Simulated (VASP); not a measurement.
# Al3Ga (P1) in VASP: single point with r2SCAN

Aim: the single point of Al3Ga with r2SCAN.

Everything below comes from runs of VASP 6.6.1. Logs are shortened: lines on timing, memory, paths and dates and some standing lists are left out, and cuts for length are marked.

## (1) The cell of the first run

The typed cell holds 8 atoms: a = 4.868 Å, b = 4.880 Å, c = 4.849 Å, α = 90.48°, β = 89.71°, γ = 90.16°.

## (2) Single point, r2SCAN

Contents of POSCAR:

```
Al3Ga
1.0
    4.8677200000     -0.0068400000      0.0121760000
   -0.0068400000      4.8803820000     -0.0202590000
    0.0121760000     -0.0202590000      4.8489470000
Al Ga
6 2
Direct
    0.2515970000      0.0044760000      0.5159860000
    0.4803960000      0.7142950000      0.0198750000
    0.7534920000      0.9992390000      0.5324590000
    0.5171610000      0.2259090000      0.0145760000
    0.9965690000      0.4839850000      0.7621480000
    0.9965450000      0.4675360000      0.2492680000
    0.0124490000      0.0484070000      0.9942120000
    0.5027550000      0.5080940000      0.4899710000
```

Contents of INCAR.step1:

```
  PREC = Accurate
  ENCUT = 550
  ISMEAR = -1
  SIGMA = 0.1
  LREAL = F
  LASPH = T
  NELM = 120
  NBANDS = 32
  GGA = PE
  ALGO = Normal
  EDIFF = 1E-5
  LWAVE = T
  LCHARG = F
  GGA_COMPAT = F
```

Contents of INCAR.step2:

```
  PREC = Accurate
  ENCUT = 550
  EDIFF = 1E-6
  ISMEAR = -1
  SIGMA = 0.1
  LREAL = F
  LASPH = T
  NELM = 120
  ALGO = Normal
  ISIF = 2
  LWAVE = F
  LCHARG = F
  METAGGA = R2SCAN
  LMIXTAU = T
  NBANDS = 32
  ISTART = 1
  GGA_COMPAT = F
```

Contents of KPOINTS:

```
Automatic mesh
0
Gamma
  4 4 4
  0.5 0.5 0
```

Potentials or basis: VASP PAW PBE potentials, release 64 (Al, Ga_d).

Command:

```
$ cat potpaw_PBE.64/Al/POTCAR potpaw_PBE.64/Ga_d/POTCAR > POTCAR
$ cp INCAR.step1 INCAR
$ mpirun -np 1 vasp_std > vasp.out
$ cp INCAR.step2 INCAR
$ mpirun -np 1 vasp_std > vasp.out
```

OUTCAR:

```text
PREC = Accurate
   ENCUT = 550
   EDIFF = 1E-6
   ISMEAR = -1
   LREAL = F
   LASPH = T
   NELM = 120
   ISIF = 2
   METAGGA = R2SCAN
   ISTART = 1

 ion  position               nearest neighbor table
   1  0.252  0.004  0.516-   3 2.43   3 2.45   7 2.60   8 2.72   8 2.75   7 2.80   5 2.90   6 2.90
                             4 2.94   4 2.96   2 2.99   2 3.05   5 3.07   6 3.17
   2  0.480  0.714  0.020-   4 2.39   8 2.50   4 2.50   8 2.75   7 2.81   6 2.87   5 2.89   1 2.99
                             6 3.01   5 3.02   3 3.05   1 3.05   7 3.06   3 3.14
   3  0.753  0.999  0.532-   1 2.43   1 2.45   7 2.58   8 2.69   8 2.78   4 2.82   5 2.86   7 2.90
                             6 2.92   4 2.99   5 3.01   2 3.05   2 3.14   6 3.16
   4  0.517  0.226  0.015-   2 2.39   2 2.50   7 2.57   7 2.60   8 2.68   3 2.82   6 2.85   8 2.90
                             5 2.92   1 2.94   1 2.96   3 2.99   6 3.01   5 3.10
   5  0.997  0.484  0.762-   6 2.36   7 2.42   6 2.49   8 2.75   8 2.79   3 2.86   2 2.89   1 2.90
                             4 2.92   7 2.97   3 3.01   2 3.02   1 3.07   4 3.10
   6  0.997  0.468  0.249-   5 2.36   7 2.38   5 2.49   8 2.67   8 2.74   4 2.85   2 2.87   1 2.90
                             3 2.92   2 3.01   4 3.01   7 3.10   3 3.16   1 3.17
   7  0.012  0.048  0.994-   6 2.38   5 2.42   4 2.57   3 2.58   1 2.60   4 2.60   1 2.80   2 2.81
                             3 2.90   5 2.97   2 3.06   6 3.10
   8  0.503  0.508  0.490-   2 2.50   6 2.67   4 2.68   3 2.69   1 2.72   6 2.74   1 2.75   5 2.75
                             2 2.75   3 2.78   5 2.79   4 2.90

  LATTYP: Found a triclinic cell.
 ALAT       =    10.8979912224
 B/A-ratio  =     0.9981638295
 C/A-ratio  =     1.3465284185
 COS(alpha) =     0.0002054841
 COS(beta)  =     0.5982275554
 COS(gamma) =     0.7987087296

  Lattice vectors:

 A1 = (  -9.7476160000,   0.0339390000,  -4.8732990000)
 A2 = (  -9.7286000000,  -4.8667020000,  -0.0040930000)
 A3 = (  -4.9057520000,   9.8081220000,  -9.7505880000)

Analysis of symmetry for initial positions (statically):
=====================================================================
 Subroutine PRICEL returns:
 Original cell was already a primitive cell.

 Routine SETGRP: Setting up the symmetry group for a
 triclinic supercell.

 Subroutine GETGRP returns: Found  1 space group operations
 (whereof  1 operations were pure point group operations)
 out of a pool of  2 trial point group operations.

The static configuration has the point symmetry C_1 .

Analysis of symmetry for dynamics (positions and initial velocities):
=====================================================================
 Subroutine PRICEL returns:
 Original cell was already a primitive cell.

 Routine SETGRP: Setting up the symmetry group for a
 triclinic supercell.

 Subroutine GETGRP returns: Found  1 space group operations
 (whereof  1 operations were pure point group operations)
 out of a pool of  2 trial point group operations.

The dynamic configuration has the point symmetry C_1 .

 Subroutine INISYM returns: Found  1 space group operations
 (whereof  1 operations are pure point group operations),
 and found     1 'primitive' translations

----------------------------------------------------------------------------------------

                                     Primitive cell

  volume of cell :     115.1903

  direct lattice vectors                    reciprocal lattice vectors
     4.867720000 -0.006840000  0.012176000     0.205436677  0.000285789 -0.000514670
    -0.006840000  4.880382000 -0.020259000     0.000285789  0.204905945  0.000855384
     0.012176000 -0.020259000  4.848947000    -0.000514670  0.000855384  0.206235209

  length of vectors
     4.867740034  4.880428842  4.849004608     0.205437520  0.204907929  0.206237625

  position of ions in fractional coordinates (direct lattice)
     0.251597000  0.004476000  0.515986000
     0.480396000  0.714295000  0.019875000
     0.753492000  0.999239000  0.532459000
     0.517161000  0.225909000  0.014576000
     0.996569000  0.483985000  0.762148000
     0.996545000  0.467536000  0.249268000
     0.012449000  0.048407000  0.994212000
     0.502755000  0.508094000  0.489971000

  ion indices of the primitive-cell ions
   primitive index   ion index
                 1           1
                 2           2
                 3           3
                 4           4
                 5           5
                 6           6
                 7           7
                 8           8

----------------------------------------------------------------------------------------

 KPOINTS: Automatic mesh

Automatic generation of k-mesh.
 Grid dimensions read from file:
 generate k-points for:    4    4    4

 Generating k-lattice:

  Cartesian coordinates                     Fractional coordinates (reciprocal lattice)
     0.051359169  0.000071447 -0.000128667     0.250000000  0.000000000  0.000000000
     0.000071447  0.051226486  0.000213846    -0.000000000  0.250000000  0.000000000
    -0.000128667  0.000213846  0.051558802    -0.000000000  0.000000000  0.250000000

  Length of vectors
     0.051359380  0.051226982  0.051559406

  Shift w.r.t. Gamma in fractional coordinates (k-lattice)
     0.500000000  0.500000000  0.000000000

 Subroutine IBZKPT returns following result:
 ===========================================

 Found     32 irreducible k-points:

 Following reciprocal coordinates:
            Coordinates               Weight
  0.125000  0.125000  0.000000      2.000000
  0.375000  0.125000  0.000000      2.000000
 -0.375000  0.125000 -0.000000      2.000000
 -0.125000  0.125000 -0.000000      2.000000
  0.125000  0.375000 -0.000000      2.000000
  0.375000  0.375000  0.000000      2.000000
[... 16 lines left out ...]
 -0.375000 -0.125000  0.250000      2.000000
 -0.125000 -0.125000  0.250000      2.000000
 [... further k-points ...]
   k-points           NKPTS =     32   k-points in BZ     NKDIM =     32   number of bands    NBANDS=     32
   number of dos      NEDOS =    301   number of ions     NIONS =      8
   total plane-waves  NPLWV =  64000
   dimension x,y,z NGX =    40 NGY =   40 NGZ =   40
   dimension x,y,z NGXF=    80 NGYF=   80 NGZF=   80
   ions per type =               6   2
   NGX,Y,Z   is equivalent  to a cutoff of  13.66, 13.63, 13.71 a.u.
   NGXF,Y,Z  is equivalent  to a cutoff of  27.32, 27.25, 27.43 a.u.
 SYSTEM =  unknown system
   PREC   = accura    normal or accurate (medium, high low for compatibility)
   ISTART =      1    job   : 0-new  1-cont  2-samecut
   ICHARG =      0    charge: 1-file 2-atom 10-const
   ISPIN  =      1    spin polarized calculation?
   LNONCOLLINEAR =      F non collinear calculations
   LSORBIT =      F    spin-orbit coupling
   LASPH  =      T    aspherical Exc in radial PAW
   ENCUT  =  550.0 eV  40.42 Ry    6.36 a.u.   9.31  9.33  9.27*2*pi/ulx,y,z
   NELM   =    120;   NELMIN=  2; NELMDL=  0     # of ELM steps
   EDIFF  = 0.1E-05   stopping-criterion for ELM
   LREAL  =      F    real-space projection
   EDIFFG = 0.1E-04   stopping-criterion for IOM
   NSW    =      0    number of steps for IOM
   IBRION =     -1    ionic relax: 0-MD 1-quasi-New 2-CG
   NFREE  =      0    steps in history (QN), initial steepest desc. (CG)
   ISIF   =      2    stress and relaxation
   ISYM   =      2    0-nonsym 1-usesym 2-fastsym
   POTIM  = 0.5000    time-step for ionic-motion
   TEBEG  =    0.0;   TEEND  =   0.0 temperature during run
   PSTRESS=    0.0 pullay stress
   NELECT =      44.0000    total number of electrons
   NUPDOWN=      -1.0000    fix difference up-down
   EMIN   =  10.00;   EMAX   =-10.00  energy-range for DOS
   EFERMI =   0.00;   METHOD = LEGACY
   ISMEAR =    -1;   SIGMA  =   0.10  broadening in eV -4-tet -1-fermi 0-gaus
   EFERMI_NEDOS =   21; number of points for ismear=-14 and -15
   IALGO  =     38    algorithm
   IMIX   =      4    mixing-type and parameters
     AMIX     =   0.40;   BMIX     =  1.00
     AMIX_MAG =   1.60;   BMIX_MAG =  1.00
  volume/ion in A,a.u.               =      14.40        97.17
  Fermi-wavevector in a.u.,A,eV,Ry     =   1.187829  2.244671 19.196963  1.410937
  Thomas-Fermi vector in A             =   2.323972
   LORBIT       =      0    0 simple, 1 ext, 2 COOP (PROOUT), +10 PAW based schemes
   METAGGA = R2SCAN    functional components
   LHFCALC =     F    Hartree Fock is set to
   AEXX    =    0.0000 exact exchange contribution
   IVDW    =     0    specifies the selected vdW correction
   LEPSILON=     F    determine dielectric tensor
   LRPA    =     F    only Hartree local field effects (RPA)
 non-spin polarized calculation
  energy-cutoff  :      550.00
  volume of cell :      115.19
 maximum number of plane-waves:      3386
 NGX is ok and might be reduce to    40
   NGX = 19   NGY = 19   NGZ = 19

 number of electron      44.0000000 magnetization

 Free energy of the ion-electron system (eV)
  ---------------------------------------------------
  ext. energy  EPLUGINS =         0.00000000
  ---------------------------------------------------
  free energy    TOTEN  =       -60.75430868 eV

  energy without entropy =      -60.66881305  energy(sigma->0) =      -60.71156087

 E-fermi :   9.2455     XC(G=0): -12.0304

 val. band max:        9.1814759054   @ k =  -0.3750  -0.3750   0.2500
 cond. band min:       9.2482538074   @ k =  -0.1250  -0.1250   0.2500
 fundamental gap:      0.0667779020
 Fermi energy:         9.2455437136

 k-point     1 :       0.1250    0.1250    0.0000
  band No.  band energies     occupation
      1      -6.6114      2.00000
      2      -6.5813      2.00000
      3      -6.5659      2.00000
      4      -6.5445      2.00000
      5      -6.5273      2.00000
      6      -6.4729      2.00000
[... 24 lines left out ...]
     31      13.2527      0.00000
     32      15.1621      0.00000

 k-point     2 :       0.3750    0.1250    0.0000
  band No.  band energies     occupation
      1      -6.6073      2.00000
      2      -6.5799      2.00000
      3      -6.5589      2.00000
      4      -6.5459      2.00000
      5      -6.5293      2.00000
      6      -6.4724      2.00000
[... 24 lines left out ...]
     31      13.8433      0.00000
     32      14.7971      0.00000

 k-point     3 :      -0.3750    0.1250   -0.0000
  band No.  band energies     occupation
      1      -6.6072      2.00000
      2      -6.5796      2.00000
      3      -6.5582      2.00000
      4      -6.5464      2.00000
      5      -6.5294      2.00000
      6      -6.4724      2.00000
[... 24 lines left out ...]
     31      13.9754      0.00000
     32      14.8482      0.00000

 k-point     4 :      -0.1250    0.1250   -0.0000
  band No.  band energies     occupation
      1      -6.6113      2.00000
      2      -6.5811      2.00000
      3      -6.5655      2.00000
      4      -6.5447      2.00000
      5      -6.5274      2.00000
      6      -6.4728      2.00000
[... 24 lines left out ...]
     31      13.2056      0.00000
     32      15.1619      0.00000

 k-point     5 :       0.1250    0.3750   -0.0000
  band No.  band energies     occupation
      1      -6.6001      2.00000
      2      -6.5828      2.00000
      3      -6.5640      2.00000
      4      -6.5459      2.00000
      5      -6.5263      2.00000
      6      -6.4735      2.00000
[... 584 lines left out ...]
     31      14.3000      0.00000
     32      14.8355      0.00000

 k-point    22 :       0.3750   -0.1250    0.2500
  band No.  band energies     occupation
      1      -6.6059      2.00000
      2      -6.5823      2.00000
      3      -6.5559      2.00000
      4      -6.5435      2.00000
      5      -6.5335      2.00000
      6      -6.4649      2.00000
[... 24 lines left out ...]
     31      15.4183      0.00000
     32      16.2571      0.00000

 k-point    23 :      -0.3750   -0.1250    0.2500
  band No.  band energies     occupation
      1      -6.6059      2.00000
      2      -6.5825      2.00000
      3      -6.5558      2.00000
      4      -6.5433      2.00000
      5      -6.5337      2.00000
      6      -6.4650      2.00000
[... 24 lines left out ...]
     31      15.4871      0.00000
     32      16.1742      0.00000

 k-point    24 :      -0.1250   -0.1250    0.2500
  band No.  band energies     occupation
      1      -6.6087      2.00000
      2      -6.5827      2.00000
      3      -6.5606      2.00000
      4      -6.5434      2.00000
      5      -6.5288      2.00000
      6      -6.4670      2.00000
[... 24 lines left out ...]
     31      14.3574      0.00000
     32      14.9196      0.00000

 [... further k-points ...]

------------------------ aborting loop because EDIFF is reached ----------------------------------------

  FORCE on cell =-STRESS in cart. coord.  units (eV):
  Direction    XX          YY          ZZ          XY          YZ          ZX
  --------------------------------------------------------------------------------------
  -------------------------------------------------------------------------------------
  Total       10.4064106     12.0997382     14.1815084     -0.3703282      0.3115356     -0.0347396
  in kB      144.7424098    168.2948457    197.2501164     -5.1508830      4.3331379     -0.4831916
  external PRESSURE =     170.0957906 kB  Pullay stress =       0.0000000 kB

 VOLUME and BASIS-vectors are now :
 -----------------------------------------------------------------------------
  energy-cutoff  :      550.00
  volume of cell :      115.19
      direct lattice vectors                 reciprocal lattice vectors
     4.867720000 -0.006840000  0.012176000     0.205436677  0.000285789 -0.000514670
    -0.006840000  4.880382000 -0.020259000     0.000285789  0.204905945  0.000855384
     0.012176000 -0.020259000  4.848947000    -0.000514670  0.000855384  0.206235209

 POSITION                                       TOTAL-FORCE (eV/Angst)
 -----------------------------------------------------------------------------------
      1.23096      0.00967      2.50496         0.213829     -0.174043     -0.472132
      2.33379      3.48234      0.08775         0.039085      1.349100     -0.650198
      3.66744      4.86073      2.57080        -0.234701     -0.216421     -0.572356
      2.51603      1.09869      0.07240        -0.104620     -0.653417     -0.171383
      4.85699      2.33977      3.69794         0.054620      1.471628     -1.315165
      4.85074      2.26989      1.21135         0.104042      1.405085      1.535649
      0.07237      0.21602      4.82005         0.057792     -2.878978      0.686731
      2.44976      2.46633      2.37167        -0.130048     -0.302955      0.958854
 -----------------------------------------------------------------------------------
    total drift:                               -0.008188      0.005199     -0.004099

  FREE ENERGIE OF THE ION-ELECTRON SYSTEM (eV)
  ---------------------------------------------------
  free  energy   TOTEN  =       -60.7543086762 eV

  energy  without entropy=      -60.6688130549  energy(sigma->0) =      -60.71156087
```

It took 6.3 min on 1 thread of Intel Xeon (Emerald Rapids), shared host; peak memory 0.31 GiB.

Results:

```yaml
Free_energy: -60.7543 eV
Pressure: 17.0 GPa
Largest_force: 2.960 eV/Å
Band_gap_on_the_k_mesh: zero (bands 22 and 23 overlap by 2.28 eV)
```

Forces in eV/Å, atoms in the order of the input:
```
Al   0.214 -0.174 -0.472
Al   0.039  1.349 -0.650
Al  -0.235 -0.216 -0.572
Al  -0.105 -0.653 -0.171
Al   0.055  1.472 -1.315
Al   0.104  1.405  1.536
Ga   0.058 -2.879  0.687
Ga  -0.130 -0.303  0.959
```

Stress tensor (GPa, compression positive):
```
14.47 -0.52 -0.05
-0.52 16.83  0.43
-0.05  0.43 19.73
```

Caveat: the stress differs along the axes, from 14 to 20 GPa; the PAW data sets were made with another functional, which shifts forces and pressure a little.

The gap in the log of VASP goes by the Fermi energy; the results here count the filled bands.